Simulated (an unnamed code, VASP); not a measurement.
**Two plane-wave programs on CsK2PbS2O4F5 (an interface model)**

```
O K F S Cs Pb
1.0
     5.22431    0.05136    0.01603
     0.04642    4.78636    0.00073
     0.03765    0.00189   12.33017
O K F S Cs Pb
4 2 5 2 1 1
Direct
  0.70636 0.93410 0.11131
  0.21141 0.99750 0.46990
  0.64273 0.98368 0.47231
  0.13818 0.93658 0.10673
  0.92212 0.47821 0.45859
  0.42165 0.44839 0.12420
  0.93073 0.28996 0.21901
  0.42686 0.63514 0.35695
  0.86628 0.46147 0.86084
  0.36450 0.96108 0.86295
  0.36946 0.45789 0.68324
  0.93068 0.95871 0.18943
  0.41968 0.96101 0.38697
  0.87185 0.96373 0.68158
  0.37210 0.46480 0.86315
```

The cell was built by a generator and needn't be a form met in nature.

Alike in both runs: task single point; functional revPBE; k mesh 4 × 4 × 2; occupations fermi-dirac, width 0.0228 eV; no spin polarisation.

```csv
,VASP,unnamed code
version,VASP 6.6.1,unnamed code
potentials or method,"VASP PAW PBE potentials, release 64 (O, K_sv, F, S, Cs_sv, Pb_d)",PAW plane waves
plane-wave cutoff (eV),520,420
valence electrons in the cell,112,112
```

```tsv
	VASP	unnamed code	unnamed code less VASP
gap on the k mesh at the Fermi level (eV)	2.87	2.92	+0.049
pressure (GPa)	2.6	2.9	+0.32
largest component of the traceless stress (GPa)	3.68	3.61	-0.071
rms of the force components (eV/Å)	1.595	1.554	-0.0409
```

With one functional, cell and mesh, what is left measures potentials, basis and numerics.

Caveats: the PAW data sets were made with another functional, which shifts forces and pressure a little (VASP); spin-orbit coupling is left out, which as a rule narrows the gap of such compounds by several tenths of an eV.
